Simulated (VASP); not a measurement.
These are PBEsol GGA, VASP's PBE PAW potentials (set 64) (plane waves; VASP 6.6.1) values and carry that method's errors.

VASP input:

File POSCAR:
```
ZnS
1
    1.7802506627    -3.0834845094    -0.0000000000
    1.7802506627     3.0834845094     0.0000000000
    0.0000000000     0.0000000000     5.8997708478
Zn S
2 2
Direct
  0.6666670000   0.3333330000   0.5020365071
  0.3333330000   0.6666670000   0.0020365071
  0.6666670000   0.3333330000   0.8729634929
  0.3333330000   0.6666670000   0.3729634929
```

KPOINTS:
```
Automatic mesh
0
Gamma
7 7 4
0 0 0
```

### INCAR
```
SYSTEM = ZnS
PREC = Accurate; ENCUT = 500; LREAL = .FALSE.
LASPH = .TRUE.
EDIFF = 1E-6; NELM = 100; ALGO = Normal
LMAXMIX = 4
ISMEAR = 0; SIGMA = 0.05
GGA = PS
IBRION = 2; NSW = 40; ISIF = 3
EDIFFG = -0.02; PSTRESS = 200
LWAVE = .FALSE.; LCHARG = .FALSE.
```

POTCAR, in this order: Zn S (PBE.64 set). Program: vasp_std.

Estimate the energy per atom (σ→0), without the pressure–volume term.

The energy per atom (σ→0) is -3.626 eV/atom.

OSZICAR:
```
...
DAV:   8    -0.145116494768E+02    0.29631E-01   -0.80343E-02  1484   0.317E+00    0.132E+00
DAV:   9    -0.145050366948E+02    0.66128E-02   -0.48299E-02  1374   0.263E+00    0.317E-01
DAV:  10    -0.145049998096E+02    0.36885E-04   -0.13635E-03  1434   0.613E-01    0.270E-01
DAV:  11    -0.145050684988E+02   -0.68689E-04   -0.18214E-04  1250   0.101E-01    0.859E-02
DAV:  12    -0.145050667452E+02    0.17535E-05   -0.12776E-04  1570   0.280E-01    0.550E-02
DAV:  13    -0.145050716151E+02   -0.48699E-05   -0.43991E-05  1264   0.470E-02    0.257E-02
DAV:  14    -0.145050712201E+02    0.39497E-06   -0.29751E-06   874   0.370E-02
   1 F= -.64195601E+01 E0= -.64195601E+01  d E =-.641956E+01
```

With PSTRESS set, F and E0 in the last line of OSZICAR include the pressure–volume term, so they are enthalpies of the cell; the DAV lines give the energy without it.

The compound is ZnS in the wurtzite structure, the high-temperature form. It was relaxed first under an external pressure of 20 GPa.
